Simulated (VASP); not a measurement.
# LaN (Pm-3m) in VASP: single point with PBE

Aim: the single point of LaN with PBE.

Everything below comes from runs of VASP 6.6.1. Logs are shortened: lines on timing, memory, paths and dates and some standing lists are left out, and cuts for length are marked.

## 1. The cell of the first run

The structure is cubic, space group Pm-3m (No. 221). The conventional cell has a = 3.166 Å, b = 3.166 Å, c = 3.166 Å, α = 90.00°, β = 90.00°, γ = 90.00°. La (site symmetry m-3m) has 8 N at 2.74 Å and 6 La at 3.17 Å within 3.6 Å. N (site symmetry m-3m) has 8 La at 2.74 Å and 6 N at 3.17 Å within 3.6 Å.

## 2. Single point, PBE, non-collinear spin, zero start, spin-orbit coupling

Contents of INCAR:

```
SYSTEM = LaN
  PREC = Accurate
  ENCUT = 600
  EDIFF = 1E-6
  ISMEAR = -1
  SIGMA = 0.02
  LREAL = .FALSE.
  LASPH = .TRUE.
  NELM = 200
  ALGO = Normal
  ISIF = 2
  LWAVE = .FALSE.
  LCHARG = .TRUE.
  MAGMOM = 0 0 0 0 0 0
  LORBIT = 11
  LSORBIT = .TRUE.
  GGA_COMPAT = .FALSE.
  LORBMOM = .TRUE.
  LMAXMIX = 6
  GGA = PE
  LVHAR = .TRUE.
  NBANDS = 28
```

Contents of KPOINTS:

```
Automatic mesh
0
G
  6 6 6
  0 0 0
```

Contents of POSCAR:

```
LaN
1.0
    3.1661152769      0.0000000000      0.0000000000
    0.0000000000      3.1661152769      0.0000000000
    0.0000000000      0.0000000000      3.1661152769
La N
1 1
Direct
    0.0000000000      0.0000000000      0.0000000000
    0.5000000000      0.5000000000      0.5000000000
```

Potentials or basis: VASP PAW PBE potentials, release 64 (La, N).

Started as:

```bash
cat potpaw_PBE.64/La/POTCAR potpaw_PBE.64/N/POTCAR > POTCAR
mpirun -np 1 vasp_ncl > vasp.out
```

OUTCAR:

```text
SYSTEM = LaN
   PREC = Accurate
   ENCUT = 600
   EDIFF = 1E-6
   ISMEAR = -1
   LREAL = .FALSE.
   LASPH = .TRUE.
   NELM = 200
   ISIF = 2
   LORBIT = 11
   LSORBIT = .TRUE.
   GGA = PE

 ion  position               nearest neighbor table
   1  0.000  0.000  0.000-
   2  0.500  0.500  0.500-

  LATTYP: Found a simple cubic cell.
 ALAT       =     3.1661152769

  Lattice vectors:

 A1 = (   3.1661152769,   0.0000000000,   0.0000000000)
 A2 = (   0.0000000000,   3.1661152769,   0.0000000000)
 A3 = (   0.0000000000,   0.0000000000,   3.1661152769)

Analysis of symmetry for initial positions (statically):
=====================================================================
 Subroutine PRICEL returns:
 Original cell was already a primitive cell.

 Routine SETGRP: Setting up the symmetry group for a
 simple cubic supercell.

 Subroutine GETGRP returns: Found 48 space group operations
 (whereof 48 operations were pure point group operations)
 out of a pool of 48 trial point group operations.

The static configuration has the point symmetry O_h .

Analysis of symmetry for dynamics (positions and initial velocities):
=====================================================================
 Subroutine PRICEL returns:
 Original cell was already a primitive cell.

 Routine SETGRP: Setting up the symmetry group for a
 simple cubic supercell.

 Subroutine GETGRP returns: Found 48 space group operations
 (whereof 48 operations were pure point group operations)
 out of a pool of 48 trial point group operations.

The dynamic configuration has the point symmetry O_h .

Analysis of structural, dynamic, and magnetic symmetry:
=====================================================================
 Subroutine PRICEL returns:
 Original cell was already a primitive cell.

 Routine SETGRP: Setting up the symmetry group for a
 simple cubic supercell.

 Subroutine GETGRP returns: Found 48 space group operations
 (whereof 48 operations were pure point group operations)
 out of a pool of 48 trial point group operations.

The overall configuration has the point symmetry O_h .

 Subroutine INISYM returns: Found 48 space group operations
 (whereof 48 operations are pure point group operations),
 and found     1 'primitive' translations

----------------------------------------------------------------------------------------

                                     Primitive cell

  volume of cell :      31.7380

  direct lattice vectors                    reciprocal lattice vectors
     3.166115277  0.000000000  0.000000000     0.315844469  0.000000000  0.000000000
     0.000000000  3.166115277  0.000000000     0.000000000  0.315844469  0.000000000
     0.000000000  0.000000000  3.166115277     0.000000000  0.000000000  0.315844469

  length of vectors
     3.166115277  3.166115277  3.166115277     0.315844469  0.315844469  0.315844469

  position of ions in fractional coordinates (direct lattice)
     0.000000000  0.000000000  0.000000000
     0.500000000  0.500000000  0.500000000

  ion indices of the primitive-cell ions
   primitive index   ion index
                 1           1
                 2           2

----------------------------------------------------------------------------------------

 KPOINTS: Automatic mesh

[... 98 lines left out ...]

 number of electron      16.0000000 magnetization       0.0000000      0.0000000      0.0000000

 number of electron      15.9999999 magnetization      -0.0000000     -0.0000000     -0.0000000

 number of electron      15.9999999 magnetization      -0.0000000     -0.0000000      0.0000000

 number of electron      15.9999999 magnetization       0.0000000      0.0000000     -0.0000000

 Free energy of the ion-electron system (eV)
  ---------------------------------------------------
  ext. energy  EPLUGINS =         0.00000000
  ---------------------------------------------------
  free energy    TOTEN  =       -14.96547146 eV

  energy without entropy =      -14.96477922  energy(sigma->0) =      -14.96512534

 E-fermi :  10.0108     XC(G=0): -11.5608

 val. band max:        9.9328019303   @ k =   0.1667   0.0000   0.0000
 cond. band min:      10.0396636111   @ k =   0.1667   0.0000   0.0000
 fundamental gap:      0.1068616808
 Fermi energy:        10.0107660162

 k-point     1 :       0.0000    0.0000    0.0000
  band No.  band energies     occupation
      1     -22.1466      1.00000
      2     -22.1466      1.00000
      3      -6.1613      1.00000
      4      -6.1613      1.00000
      5      -3.7059      1.00000
      6      -3.7059      1.00000
[... 609 lines left out ...]
     27      14.0130      0.00000
     28      14.0285      0.00000

------------------------ aborting loop because EDIFF is reached ----------------------------------------

  FORCE on cell =-STRESS in cart. coord.  units (eV):
  Direction    XX          YY          ZZ          XY          YZ          ZX
  --------------------------------------------------------------------------------------
  -------------------------------------------------------------------------------------
  Total        0.0418331      0.0418331      0.0418331     -0.0000000      0.0000000      0.0000000
  in kB        2.1117910      2.1117910      2.1117910     -0.0000000      0.0000000      0.0000000
  external PRESSURE =       2.1117910 kB  Pullay stress =       0.0000000 kB

 VOLUME and BASIS-vectors are now :
 -----------------------------------------------------------------------------
  energy-cutoff  :      600.00
  volume of cell :       31.74
      direct lattice vectors                 reciprocal lattice vectors
     3.166115277  0.000000000  0.000000000     0.315844469  0.000000000  0.000000000
     0.000000000  3.166115277  0.000000000     0.000000000  0.315844469  0.000000000
     0.000000000  0.000000000  3.166115277     0.000000000  0.000000000  0.315844469

 POSITION                                       TOTAL-FORCE (eV/Angst)
 -----------------------------------------------------------------------------------
      0.00000      0.00000      0.00000         0.000000      0.000000      0.000000
      1.58306      1.58306      1.58306         0.000000      0.000000      0.000000
 -----------------------------------------------------------------------------------
    total drift:                                0.000000      0.000000      0.000000

  FREE ENERGIE OF THE ION-ELECTRON SYSTEM (eV)
  ---------------------------------------------------
  free  energy   TOTEN  =       -14.9654714620 eV

  energy  without entropy=      -14.9647792240  energy(sigma->0) =      -14.96512534

 orbital moment (x)

 # of ion     p       d       f       tot
 ------------------------------------------------
  1         0.000  -0.000  -0.000  -0.000
  2         0.000   0.000   0.000   0.000
 ------------------------------------------------
            0.000  -0.000  -0.000  -0.000

 orbital moment (y)

 # of ion     p       d       f       tot
 ------------------------------------------------
  1         0.000   0.000   0.000   0.000
  2        -0.000   0.000   0.000  -0.000
 ------------------------------------------------
           -0.000   0.000   0.000   0.000

 orbital moment (z)

 # of ion     p       d       f       tot
 ------------------------------------------------
  1         0.000   0.000   0.000   0.000
  2         0.000   0.000   0.000   0.000
 ------------------------------------------------
            0.000   0.000   0.000   0.000

 Spin-Orbit-Coupling matrix elements

 Ion:    1  E_soc:     -0.5851077
 l=   1
     0.0000000    -0.0965923    -0.0965923
    -0.0965923     0.0000000    -0.0965923
    -0.0965923    -0.0965923     0.0000000
 l=   2
     0.0000000    -0.0002161     0.0000000    -0.0002161    -0.0005558
    -0.0002161     0.0000000    -0.0004169    -0.0002161    -0.0001390
     0.0000000    -0.0004169     0.0000000    -0.0004169     0.0000000
    -0.0002161    -0.0002161    -0.0004169     0.0000000    -0.0001390
    -0.0005558    -0.0001390     0.0000000    -0.0001390     0.0000000
 l=   3
     0.0000000    -0.0000319     0.0000000     0.0000000     0.0000000    -0.0000071    -0.0000665
    -0.0000319     0.0000000    -0.0000531     0.0000000    -0.0000531    -0.0000850    -0.0000319
     0.0000000    -0.0000531     0.0000000    -0.0000442    -0.0000022    -0.0000174     0.0000000
     0.0000000     0.0000000    -0.0000442     0.0000000    -0.0000442     0.0000000     0.0000000
     0.0000000    -0.0000531    -0.0000022    -0.0000442     0.0000000    -0.0000174     0.0000000
    -0.0000071    -0.0000850    -0.0000174     0.0000000    -0.0000174     0.0000000    -0.0000071
    -0.0000665    -0.0000319     0.0000000     0.0000000     0.0000000    -0.0000071     0.0000000

 Ion:    2  E_soc:     -0.0003651
 l=   1
     0.0000000    -0.0000608    -0.0000608
    -0.0000608     0.0000000    -0.0000608
    -0.0000608    -0.0000608     0.0000000
 l=   2
     0.0000000     0.0000000     0.0000000     0.0000000     0.0000000
     0.0000000     0.0000000     0.0000000     0.0000000     0.0000000
     0.0000000     0.0000000     0.0000000     0.0000000     0.0000000
     0.0000000     0.0000000     0.0000000     0.0000000     0.0000000
     0.0000000     0.0000000     0.0000000     0.0000000     0.0000000
 l=   3
     0.0000000     0.0000000     0.0000000     0.0000000     0.0000000     0.0000000     0.0000000
     0.0000000     0.0000000     0.0000000     0.0000000     0.0000000     0.0000000     0.0000000
     0.0000000     0.0000000     0.0000000     0.0000000     0.0000000     0.0000000     0.0000000
     0.0000000     0.0000000     0.0000000     0.0000000     0.0000000     0.0000000     0.0000000
     0.0000000     0.0000000     0.0000000     0.0000000     0.0000000     0.0000000     0.0000000
     0.0000000     0.0000000     0.0000000     0.0000000     0.0000000     0.0000000     0.0000000
     0.0000000     0.0000000     0.0000000     0.0000000     0.0000000     0.0000000     0.0000000

 total charge

# of ion       s       p       d       f       tot
--------------------------------------------------
    1        2.025   5.647   0.744   0.283   8.700
    2        1.248   2.323   0.000   0.000   3.571
--------------------------------------------------
tot          3.273   7.971   0.744   0.283  12.271

 magnetization (x)

# of ion       s       p       d       f       tot
--------------------------------------------------
    1       -0.000  -0.000   0.000   0.000  -0.000
    2       -0.000   0.000   0.000   0.000  -0.000
--------------------------------------------------
tot         -0.000  -0.000   0.000   0.000  -0.000

 magnetization (y)

# of ion       s       p       d       f       tot
--------------------------------------------------
    1       -0.000   0.000   0.000   0.000  -0.000
    2       -0.000   0.000   0.000   0.000  -0.000
--------------------------------------------------
tot         -0.000   0.000   0.000   0.000  -0.000

 magnetization (z)

# of ion       s       p       d       f       tot
--------------------------------------------------
    1       -0.000  -0.000   0.000  -0.000  -0.000
    2        0.000   0.000   0.000   0.000   0.000
--------------------------------------------------
tot         -0.000  -0.000   0.000  -0.000  -0.000
```

Wall time 2.2 min (1 thread of Intel Xeon 8481C, shared host); peak memory 0.27 GiB.

What came out:

```
Free energy                                           : -14.9655 eV
Pressure                                              : 0.2 GPa
Net moment                                            : 0.00 μB per cell
Valence electrons inside the program's atomic spheres : La 8.70; N 3.57
```

Moments on the atoms (μB; x, y, z):
```
La  0.00 0.00 0.00
N   0.00 0.00 0.00
```

Caveat: the structure was generated, so it needn't be the stable form of LaN.
